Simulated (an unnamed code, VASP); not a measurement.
**Two plane-wave programs on Si2GeC3**

```
CELL_PARAMETERS angstrom
3.14832 0.00000 0.00000
-1.57416 2.72652 0.00000
0.00000 0.00000 15.45893
ATOMIC_POSITIONS crystal
Si 0.00000 0.00000 0.12293
Si 0.00000 0.00000 0.62293
Si 0.33333 0.66667 0.95980
Si 0.66667 0.33333 0.45980
Ge 0.33333 0.66667 0.29234
Ge 0.66667 0.33333 0.79234
C 0.00000 0.00000 0.99949
C 0.00000 0.00000 0.49949
C 0.33333 0.66667 0.16256
C 0.66667 0.33333 0.66256
C 0.33333 0.66667 0.83787
C 0.66667 0.33333 0.33787
```

Alike in both runs: functional PBE; k mesh 12 × 12 × 2; occupations gaussian, width 0.02 eV; no spin polarisation.

The unnamed code relaxed the structure, and its values are those at the end. VASP's run is a single point on that final structure, the one shown.

|  | VASP | unnamed code |
| --- | --- | --- |
| version | VASP 6.6.1 | unnamed code |
| potentials or method | VASP PAW PBE potentials, release 64 (Si, Ge_d, C) | scalar-relativistic, plane waves, PAW |
| plane-wave cutoff (eV) | 520 | 420 |
| valence electrons in the cell | 68 | 68 |

VASP gave:

- gap on the k mesh at the Fermi level (eV): 2.02
- least direct gap on the mesh (eV): 3.31
- pressure (GPa): -0.1
- rms of the force components (eV/Å): 0.006

Question: Which values does the unnamed code return?

Answer: gap on the k mesh at the Fermi level (eV): 2.02; least direct gap on the mesh (eV): 3.31; pressure (GPa): 0.0; rms of the force components (eV/Å): 0.001.

A k mesh can miss the band edges.

Run times:

- unnamed code: 133 s of wall time on 1 thread of an Arm Neoverse V1, started by `dft run input.yaml --threads 1 --pin off --max-ram 2560MiB --backend cpu --events-out ev --progress --plain --runs-dir out`.

Each run was timed once on a shared host, so it is rough. The unnamed code's time covers its whole relaxation, of 5 steps. The unnamed code was a development build. These times show the scale of the cost.
